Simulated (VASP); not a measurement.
All values below come from PBE GGA, VASP's PBE PAW potentials (set 64) (plane waves; VASP).

The input files of a VASP run:

**KPOINTS**
```
Automatic mesh
0
G
1 1 1
```

POSCAR:
```
Ga35GeN35
1
    4.8683178927    -8.4321738171     0.0000000000
    4.8683178927     8.4321738171     0.0000000000
    0.0000000000     0.0000000000    10.5562839806
Ga N Ge
35 35 1
Direct
  0.2222220000   0.1111110000   0.2500000000
  0.1111110000   0.2222220000   0.0000000000
  0.2222220000   0.1111110000   0.7500000000
  0.1127000000   0.2248900000   0.4956640000
  0.2187080000   0.4469560000   0.2467480000
  0.1111110000   0.5555560000   0.0000000000
  0.2222220000   0.4444440000   0.7500000000
  0.1112340000   0.5590860000   0.5018810000
  0.2222220000   0.7777780000   0.2500000000
  0.1111110000   0.8888890000   0.0000000000
  0.2222220000   0.7777780000   0.7500000000
  0.1111110000   0.8888890000   0.5000000000
  0.5555560000   0.1111110000   0.2500000000
  0.4444440000   0.2222220000   0.0000000000
  0.5555560000   0.1111110000   0.7500000000
  0.4444440000   0.2222220000   0.5000000000
  0.5555560000   0.4444440000   0.2500000000
  0.4444440000   0.5555560000   0.0000000000
  0.5555560000   0.4444440000   0.7500000000
  0.5555560000   0.7777780000   0.2500000000
  0.4444440000   0.8888890000   0.0000000000
  0.5555560000   0.7777780000   0.7500000000
  0.4444440000   0.8888890000   0.5000000000
  0.8888890000   0.1111110000   0.2500000000
  0.7777780000   0.2222220000   0.0000000000
  0.8888890000   0.1111110000   0.7500000000
  0.7777780000   0.2222220000   0.5000000000
  0.8888890000   0.4444440000   0.2500000000
  0.7777780000   0.5555560000   0.0000000000
  0.8888890000   0.4444440000   0.7500000000
  0.7777780000   0.5555560000   0.5000000000
  0.8888890000   0.7777780000   0.2500000000
  0.7777780000   0.8888890000   0.0000000000
  0.8888890000   0.7777780000   0.7500000000
  0.7777780000   0.8888890000   0.5000000000
  0.2154690000   0.1095280000   0.4395510000
  0.1145830000   0.2207690000   0.1870090000
  0.2222220000   0.1111110000   0.9385000000
  0.1044290000   0.2203970000   0.6881240000
  0.1060430000   0.5509090000   0.1852870000
  0.2222220000   0.4444440000   0.9385000000
  0.1092280000   0.5532280000   0.6931700000
  0.2255020000   0.7805400000   0.4337500000
  0.1111110000   0.8888890000   0.1885000000
  0.2222220000   0.7777780000   0.9385000000
  0.1111110000   0.8888890000   0.6885000000
  0.5555560000   0.1111110000   0.4385000000
  0.4444440000   0.2222220000   0.1885000000
  0.5555560000   0.1111110000   0.9385000000
  0.4444440000   0.2222220000   0.6885000000
  0.5584480000   0.4448090000   0.4374250000
  0.4422830000   0.5499290000   0.1909570000
  0.5555560000   0.4444440000   0.9385000000
  0.4474310000   0.5547470000   0.6873570000
  0.5600820000   0.7825000000   0.4408240000
  0.4444440000   0.8888890000   0.1885000000
  0.5555560000   0.7777780000   0.9385000000
  0.4444440000   0.8888890000   0.6885000000
  0.8888890000   0.1111110000   0.4385000000
  0.7777780000   0.2222220000   0.1885000000
  0.8888890000   0.1111110000   0.9385000000
  0.7777780000   0.2222220000   0.6885000000
  0.8888890000   0.4444440000   0.4385000000
  0.7777780000   0.5555560000   0.1885000000
  0.8888890000   0.4444440000   0.9385000000
  0.7777780000   0.5555560000   0.6885000000
  0.8888890000   0.7777780000   0.4385000000
  0.7777780000   0.8888890000   0.1885000000
  0.8888890000   0.7777780000   0.9385000000
  0.7777780000   0.8888890000   0.6885000000
  0.4424500000   0.5490700000   0.4991010000
```

### INCAR
```
! general
SYSTEM =Ga35GeN35
PREC   =Normal
ENCUT  =400
LREAL  =Auto   ! projection in real space or not
LASPH  =.TRUE.   ! aspherical one-centre terms
ISYM   =0
NELECT =286.0

! electronic loop
EDIFF  =1E-5
NELM   =100
NELMIN =4
ALGO   =Fast
LMAXMIX=4   ! l cut-off of mixed one-centre charges

! smearing
ISMEAR =0
SIGMA  =0.05

! functional
GGA    =PE   ! PBE

! spin
ISPIN  =2   ! spin-polarised
MAGMOM =71*0.0282
NUPDOWN=2

! ions
IBRION =2
NSW    =70   ! most ionic steps
ISIF   =2   ! forces and stress, cell fixed
EDIFFG =-0.03   ! ionic stop

! output
LWAVE  =.TRUE.
LCHARG =.FALSE.
LORBIT =10
```

POTCAR, in this order: Ga N Ge (PBE.64 set). Program: vasp_gam.

Output

### OSZICAR
```
...
RMM:   5    -0.413084169420E+03   -0.18668E-05   -0.72570E-05   689   0.185E-02
   9 F= -.41308417E+03 E0= -.41308417E+03  d E =-.154087E-01  mag=     2.0000
       N       E                     dE             d eps       ncg     rms          rms(c)
DAV:   1    -0.413087361021E+03   -0.31935E-02   -0.21249E+00   728   0.375E+00    0.253E-01
RMM:   2    -0.413090143889E+03   -0.27829E-02   -0.36101E-02   721   0.419E-01    0.109E-01
RMM:   3    -0.413090523278E+03   -0.37939E-03   -0.63400E-03   795   0.160E-01    0.852E-02
RMM:   4    -0.413090373612E+03    0.14967E-03   -0.88438E-04   726   0.670E-02    0.337E-02
RMM:   5    -0.413090379784E+03   -0.61715E-05   -0.25347E-04   751   0.344E-02    0.172E-02
RMM:   6    -0.413090379236E+03    0.54760E-06   -0.58846E-05   593   0.151E-02
  10 F= -.41309038E+03 E0= -.41309038E+03  d E =-.620982E-02  mag=     2.0000
       N       E                     dE             d eps       ncg     rms          rms(c)
DAV:   1    -0.413090410212E+03   -0.30429E-04   -0.38358E-02   832   0.505E-01    0.351E-02
RMM:   2    -0.413090465940E+03   -0.55728E-04   -0.68572E-04   723   0.579E-02    0.161E-02
RMM:   3    -0.413090473121E+03   -0.71811E-05   -0.11856E-04   659   0.222E-02    0.121E-02
RMM:   4    -0.413090470618E+03    0.25033E-05   -0.18346E-05   439   0.970E-03
  11 F= -.41309047E+03 E0= -.41309047E+03  d E =-.630120E-02  mag=     2.0000
       N       E                     dE             d eps       ncg     rms          rms(c)
DAV:   1    -0.413092300202E+03   -0.18271E-02   -0.11634E+00   736   0.277E+00    0.182E-01
RMM:   2    -0.413093889783E+03   -0.15896E-02   -0.19193E-02   721   0.299E-01    0.753E-02
RMM:   3    -0.413094127216E+03   -0.23743E-03   -0.33622E-03   793   0.115E-01    0.585E-02
RMM:   4    -0.413094061929E+03    0.65287E-04   -0.39268E-04   732   0.455E-02    0.269E-02
RMM:   5    -0.413094060918E+03    0.10113E-05   -0.12861E-04   725   0.250E-02    0.111E-02
RMM:   6    -0.413094061824E+03   -0.90593E-06   -0.25397E-05   471   0.107E-02
  12 F= -.41309406E+03 E0= -.41309406E+03  d E =-.359121E-02  mag=     2.0000
       N       E                     dE             d eps       ncg     rms          rms(c)
DAV:   1    -0.413094095620E+03   -0.34702E-04   -0.21172E-01   768   0.118E+00    0.779E-02
RMM:   2    -0.413094392695E+03   -0.29708E-03   -0.35513E-03   721   0.129E-01    0.328E-02
RMM:   3    -0.413094438071E+03   -0.45376E-04   -0.63140E-04   799   0.495E-02    0.256E-02
RMM:   4    -0.413094426092E+03    0.11979E-04   -0.74087E-05   697   0.197E-02    0.115E-02
RMM:   5    -0.413094426029E+03    0.63475E-07   -0.22624E-05   457   0.106E-02
  13 F= -.41309443E+03 E0= -.41309443E+03  d E =-.395541E-02  mag=     2.0000
       N       E                     dE             d eps       ncg     rms          rms(c)
DAV:   1    -0.413094876161E+03   -0.45007E-03   -0.99146E-01   728   0.256E+00    0.173E-01
RMM:   2    -0.413096280153E+03   -0.14040E-02   -0.17036E-02   720   0.287E-01    0.749E-02
RMM:   3    -0.413096487906E+03   -0.20775E-03   -0.30616E-03   802   0.109E-01    0.579E-02
RMM:   4    -0.413096415417E+03    0.72489E-04   -0.37739E-04   728   0.450E-02    0.232E-02
RMM:   5    -0.413096415210E+03    0.20665E-06   -0.11130E-04   733   0.234E-02    0.116E-02
RMM:   6    -0.413096414156E+03    0.10543E-05   -0.22789E-05   466   0.101E-02
  14 F= -.41309641E+03 E0= -.41309641E+03  d E =-.198813E-02  mag=     2.0000
       N       E                     dE             d eps       ncg     rms          rms(c)
DAV:   1    -0.413096416067E+03   -0.85686E-06   -0.11196E-03   800   0.867E-02    0.716E-03
RMM:   2    -0.413096418345E+03   -0.22774E-05   -0.25864E-05   490   0.116E-02    0.402E-03
RMM:   3    -0.413096418553E+03   -0.20852E-06   -0.40605E-06   429   0.474E-03    0.253E-03
RMM:   4    -0.413096418559E+03   -0.56334E-08   -0.10455E-06   319   0.229E-03
  15 F= -.41309642E+03 E0= -.41309642E+03  d E =-.199253E-02  mag=     2.0000
       N       E                     dE             d eps       ncg     rms          rms(c)
DAV:   1    -0.413096585319E+03   -0.16677E-03   -0.52406E-01   736   0.187E+00    0.129E-01
RMM:   2    -0.413097304048E+03   -0.71873E-03   -0.89453E-03   720   0.210E-01    0.550E-02
RMM:   3    -0.413097408682E+03   -0.10463E-03   -0.16088E-03   795   0.802E-02    0.412E-02
RMM:   4    -0.413097375081E+03    0.33602E-04   -0.20236E-04   729   0.328E-02    0.162E-02
RMM:   5    -0.413097375882E+03   -0.80186E-06   -0.57462E-05   630   0.167E-02
  16 F= -.41309738E+03 E0= -.41309738E+03  d E =-.957324E-03  mag=     2.0000
       N       E                     dE             d eps       ncg     rms          rms(c)
DAV:   1    -0.413097379524E+03   -0.44434E-05   -0.38338E-03   864   0.160E-01    0.106E-02
RMM:   2    -0.413097383501E+03   -0.39775E-05   -0.56132E-05   559   0.165E-02    0.455E-03
RMM:   3    -0.413097383695E+03   -0.19394E-06   -0.73812E-06   423   0.605E-03    0.294E-03
RMM:   4    -0.413097383486E+03    0.20899E-06   -0.11962E-06   294   0.252E-03
  17 F= -.41309738E+03 E0= -.41309738E+03  d E =-.964927E-03  mag=     2.0000
       N       E                     dE             d eps       ncg     rms          rms(c)
DAV:   1    -0.413097529000E+03   -0.14530E-03   -0.24284E-01   736   0.127E+00    0.880E-02
RMM:   2    -0.413097878372E+03   -0.34937E-03   -0.42337E-03   721   0.145E-01    0.393E-02
RMM:   3    -0.413097931521E+03   -0.53149E-04   -0.77487E-04   804   0.552E-02    0.294E-02
RMM:   4    -0.413097914124E+03    0.17398E-04   -0.99396E-05   722   0.231E-02    0.105E-02
RMM:   5    -0.413097914253E+03   -0.12914E-06   -0.23584E-05   455   0.112E-02
  18 F= -.41309791E+03 E0= -.41309791E+03  d E =-.530766E-03  mag=     2.0000
       N       E                     dE             d eps       ncg     rms          rms(c)
DAV:   1    -0.413097915836E+03   -0.17127E-05   -0.73282E-04   864   0.697E-02    0.512E-03
RMM:   2    -0.413097916637E+03   -0.80027E-06   -0.10990E-05   404   0.729E-03    0.244E-03
RMM:   3    -0.413097916683E+03   -0.46166E-07   -0.10739E-06   275   0.268E-03    0.141E-03
RMM:   4    -0.413097916612E+03    0.70952E-07   -0.10916E-07   124   0.154E-03
  19 F= -.41309792E+03 E0= -.41309792E+03  d E =-.533126E-03  mag=     2.0000
       N       E                     dE             d eps       ncg     rms          rms(c)
DAV:   1    -0.413097887823E+03    0.28860E-04   -0.18355E-01   736   0.110E+00    0.772E-02
RMM:   2    -0.413098147183E+03   -0.25936E-03   -0.31692E-03   720   0.125E-01    0.333E-02
RMM:   3    -0.413098181087E+03   -0.33904E-04   -0.54432E-04   789   0.472E-02    0.238E-02
RMM:   4    -0.413098168915E+03    0.12173E-04   -0.73059E-05   716   0.196E-02    0.848E-03
RMM:   5    -0.413098169396E+03   -0.48110E-06   -0.17850E-05   440   0.953E-03
  20 F= -.41309817E+03 E0= -.41309817E+03  d E =-.252784E-03  mag=     2.0000
       N       E                     dE             d eps       ncg     rms          rms(c)
DAV:   1    -0.413098195464E+03   -0.26549E-04   -0.11274E-02   768   0.272E-01    0.186E-02
RMM:   2    -0.413098209962E+03   -0.14498E-04   -0.18290E-04   719   0.300E-02    0.788E-03
RMM:   3    -0.413098211229E+03   -0.12668E-05   -0.26675E-05   500   0.111E-02    0.524E-03
RMM:   4    -0.413098210673E+03    0.55596E-06   -0.44260E-06   408   0.472E-03
  21 F= -.41309821E+03 E0= -.41309821E+03  d E =-.294061E-03  mag=     2.0000
       N       E                     dE             d eps       ncg     rms          rms(c)
DAV:   1    -0.413098321286E+03   -0.11006E-03   -0.81440E-02   736   0.733E-01    0.501E-02
RMM:   2    -0.413098430945E+03   -0.10966E-03   -0.13642E-03   720   0.821E-02    0.213E-02
RMM:   3    -0.413098446360E+03   -0.15414E-04   -0.23878E-04   783   0.313E-02    0.159E-02
RMM:   4    -0.413098441065E+03    0.52946E-05   -0.31068E-05   490   0.129E-02
  22 F= -.41309844E+03 E0= -.41309844E+03  d E =-.230393E-03  mag=     2.0000
```

**OUTCAR**
```
------------------------ aborting loop because EDIFF is reached ----------------------------------------
  FORCE on cell =-STRESS in cart. coord.  units (eV):
  Direction    XX          YY          ZZ          XY          YZ          ZX
  --------------------------------------------------------------------------------------
  Total       17.9258316     14.2941797     17.3218223     -3.3750208     -0.2912693      0.7498391
  in kB       33.1383098     26.4247130     32.0217174     -6.2391796     -0.5384505      1.3861785
  external PRESSURE =      30.5282467 kB  Pullay stress =       0.0000000 kB
  volume of cell :      866.68
      direct lattice vectors                 reciprocal lattice vectors
     4.868317893 -8.432173817  0.000000000     0.102704879 -0.059296690  0.000000000
     4.868317893  8.432173817  0.000000000     0.102704879  0.059296690  0.000000000
     0.000000000  0.000000000 10.556283981     0.000000000  0.000000000  0.094730305
  FREE ENERGIE OF THE ION-ELECTRON SYSTEM (eV)
  ---------------------------------------------------
  free  energy   TOTEN  =      -413.0984410652 eV

  energy  without entropy=     -413.0984410652  energy(sigma->0) =     -413.09844107

 total charge

# of ion       s       p       d       tot
------------------------------------------
    1        1.006   1.345   0.357   2.708
    2        1.005   1.353   0.361   2.719
    3        1.006   1.354   0.360   2.719
    4        1.030   1.161   0.261   2.453
    5        1.069   1.163   0.244   2.476
    6        1.005   1.352   0.360   2.717
    7        1.008   1.332   0.351   2.691
    8        1.031   1.162   0.261   2.454
    9        1.006   1.345   0.357   2.708
   10        1.005   1.347   0.357   2.708
   11        1.006   1.355   0.360   2.720
   12        1.002   1.304   0.336   2.641
   13        1.006   1.351   0.359   2.716
   14        1.004   1.346   0.357   2.707
   15        1.007   1.351   0.358   2.716
   16        1.005   1.333   0.351   2.688
   17        1.006   1.342   0.354   2.702
   18        1.007   1.366   0.366   2.739
   19        1.005   1.356   0.360   2.721
   20        1.006   1.342   0.354   2.702
   21        1.004   1.346   0.356   2.706
   22        1.005   1.356   0.360   2.721
   23        1.005   1.333   0.351   2.689
   24        1.006   1.354   0.361   2.721
   25        1.005   1.354   0.360   2.720
   26        1.005   1.358   0.361   2.724
   27        1.006   1.347   0.357   2.710
   28        1.006   1.353   0.360   2.719
   29        1.006   1.348   0.358   2.711
   30        1.005   1.358   0.361   2.724
   31        1.005   1.351   0.357   2.713
   32        1.007   1.349   0.358   2.714
   33        1.005   1.348   0.357   2.710
   34        1.006   1.350   0.359   2.715
   35        1.005   1.351   0.357   2.713
   36        1.253   2.403   0.000   3.657
   37        1.256   2.434   0.000   3.690
   38        1.249   2.444   0.000   3.693
   39        1.254   2.436   0.000   3.691
   40        1.256   2.433   0.000   3.689
   41        1.250   2.445   0.000   3.695
   42        1.254   2.437   0.000   3.691
   43        1.253   2.404   0.000   3.657
   44        1.250   2.440   0.000   3.690
   45        1.249   2.444   0.000   3.693
   46        1.250   2.444   0.000   3.694
   47        1.250   2.439   0.000   3.689
   48        1.250   2.441   0.000   3.691
   49        1.250   2.443   0.000   3.693
   50        1.250   2.444   0.000   3.694
   51        1.255   2.419   0.000   3.674
   52        1.256   2.437   0.000   3.693
   53        1.249   2.444   0.000   3.693
   54        1.260   2.424   0.000   3.684
   55        1.255   2.419   0.000   3.674
   56        1.250   2.441   0.000   3.691
   57        1.249   2.444   0.000   3.693
   58        1.250   2.445   0.000   3.695
   59        1.251   2.431   0.000   3.682
   60        1.250   2.445   0.000   3.694
   61        1.249   2.445   0.000   3.694
   62        1.251   2.442   0.000   3.692
   63        1.251   2.431   0.000   3.682
   64        1.249   2.444   0.000   3.693
   65        1.249   2.445   0.000   3.694
   66        1.249   2.447   0.000   3.696
   67        1.248   2.448   0.000   3.697
   68        1.249   2.444   0.000   3.693
   69        1.250   2.443   0.000   3.693
   70        1.249   2.447   0.000   3.696
   71        1.142   1.074   0.154   2.370
--------------------------------------------------
tot         80.246 133.003  12.347 225.596

 magnetization (x)

# of ion       s       p       d       tot
------------------------------------------
    1       -0.000   0.000   0.000   0.000
    2        0.002   0.008   0.002   0.012
    3        0.002   0.006   0.001   0.010
    4        0.035   0.065   0.021   0.121
    5        0.121   0.135   0.009   0.265
    6        0.002   0.008   0.002   0.012
    7       -0.001  -0.003   0.000  -0.004
    8        0.036   0.066   0.021   0.123
    9       -0.000   0.000   0.000   0.000
   10        0.001   0.001   0.000   0.002
...
```
(Selected blocks of OUTCAR.)

CONTCAR:
```
Ga35GeN35
   1.00000000000000
     4.8683178927000004   -8.4321738171000007    0.0000000000000000
     4.8683178927000004    8.4321738171000007    0.0000000000000000
     0.0000000000000000    0.0000000000000000   10.5562839805999999
  Ga              N               Ge
    35    35     1
Direct
     0.2212829973198801    0.1126663032442385    0.2502625461295589
     0.1114900418648899    0.2226948679245108    0.9992208894746800
     0.2233570195341401    0.1115953290768892    0.7501776366547658
     0.1065586564134276    0.2331417525527002    0.5018023338899272
     0.2238425239751023    0.4446089427454153    0.2544069279308486
     0.1114975300264846    0.5553230643471186    0.9994350737547322
     0.2243526770322983    0.4456095159723977    0.7498224574333451
     0.1064078851283086    0.5401734059617017    0.5020411590646687
     0.2211026400110930    0.7748805934201205    0.2503519217448686
     0.1120858585321867    0.8893315812144789    0.0013155429910008
     0.2232161230429502    0.7784359566047996    0.7503653534776999
     0.1123010377340583    0.8894814308674205    0.5000541854023406
     0.5541582911453947    0.1102468832586256    0.2493450950724117
     0.4443621910522653    0.2223474903565356    0.0002484158927526
     0.5554024218332044    0.1109607038334380    0.7503790873804815
     0.4422849730007827    0.2225193007437966    0.5003335594087834
     0.5557862535738386    0.4456820588346270    0.2488850450900500
     0.4452849241867397    0.5559290181171503    0.9985749259501457
     0.5582017698406004    0.4447669303486635    0.7495878105242788
     0.5557071182076714    0.7765366026247721    0.2489342780819494
     0.4443233438552499    0.8885970891218834    0.0003781549331994
     0.5581566612037858    0.7801206085052071    0.7496492550605701
     0.4421540470661304    0.8862556129470901    0.5004380780070200
     0.8886394535445736    0.1112612537202057    0.2483998801872111
     0.7773429456263190    0.2219850582351449    0.9996244629114578
     0.8892751996360170    0.1121939576749910    0.7504177734059941
     0.7730185080400264    0.2197560487633025    0.4996263324953755
     0.8887036483772339    0.4438008355870252    0.2484359430749397
     0.7780522999798213    0.5556099028040915    0.9996460310744636
     0.8890542339477214    0.4437163231882227    0.7505450242381519
     0.7809505330231044    0.5588953293009548    0.5016935710764933
     0.8894894001286094    0.7780076914516014    0.2491700637647976
     0.7780826236343373    0.8890920384387359    0.9995631867023010
     0.8914277316442024    0.7790602255833261    0.7508451725229290
     0.7809873929757876    0.8887270505179117    0.5017020612453122
     0.2192166419571822    0.1170517816468029    0.4395967057498613
     0.1098185936121253    0.2210814214405387    0.1863897523101217
     0.2224711703611379    0.1109532852453492    0.9383581993568784
     0.1118509579522873    0.2224168105230760    0.6903439236639712
     0.1100879027297227    0.5549056158053968    0.1867135523294794
     0.2234694539887538    0.4450603645688175    0.9373956997342054
     0.1116601859553163    0.5561778755381600    0.6906019271467141
     0.2191155715581351    0.7687278488284560    0.4396507438176264
     0.1126300007314128    0.8895311702719280    0.1900938268411808
     0.2224455745583647    0.7780965790970720    0.9385063290919171
     0.1129481466788253    0.8898375963539842    0.6877499506569189
     0.5503572491810871    0.1084018863991809    0.4378740833135168
     0.4441344287112138    0.2228682740290987    0.1891311030415812
     0.5549628061339268    0.1107659062333766    0.9385641614688698
     0.4453511530912259    0.2229146250427659    0.6879736085386319
     0.5567078998078081    0.4484204515724410    0.4401422453218901
     0.4471782252563596    0.5568430240258497    0.1850584947052469
     0.5560530413877616    0.4442631556340227    0.9372485571540181
     0.4500085934504442    0.5583832679633496    0.6854458717196736
     0.5566158884543126    0.7748024206543039    0.4402053248969859
     0.4440286512644797    0.8876498215648591    0.1892698380706676
     0.5560235570570751    0.7783693033888079    0.9372859417322219
     0.4451812222367435    0.8889852699846548    0.6880218537163653
     0.8838846330611729    0.1087178463973777    0.4367869974004716
     0.7763764783490131    0.2213989993686062    0.1878672988686630
     0.8888188006628026    0.1113633644749153    0.9380994285109830
     0.7771237768274650    0.2218701308146814    0.6876997369065083
     0.8837993937850325    0.4416978878156059    0.4368450525665016
     0.7778921569410119    0.5556143957336990    0.1880817311045966
     0.8887392167140286    0.4440546873583434    0.9382337376485963
     0.7801939822774638    0.5569038464490819    0.6889004052712313
     0.8912305786083827    0.7789279855269357    0.4376900677674165
     0.7778014285338748    0.8886991425075903    0.1880603000970272
     0.8900200342906976    0.7783180115548742    0.9388888017897624
     0.7801454642897975    0.8900409469788593    0.6888847568566355
     0.4319081834053187    0.5492312413180199    0.4960087547835008
```

At this cut-off the stress carries a Pulay error, which pulls relaxed volumes low. The cell is charged, with a uniform compensating background. The supercell is sampled at Γ alone, which is coarse: total energies, pressure and levels can be off, energies of defects by several tenths of an eV.

The cell is a supercell with a defect, built from GaN (wurtzite): Ge_Ga-vac_N, charge -2. NUPDOWN holds the total moment at 2 μB (a triplet). The singlet isn't compared here, so this need not be the ground state.
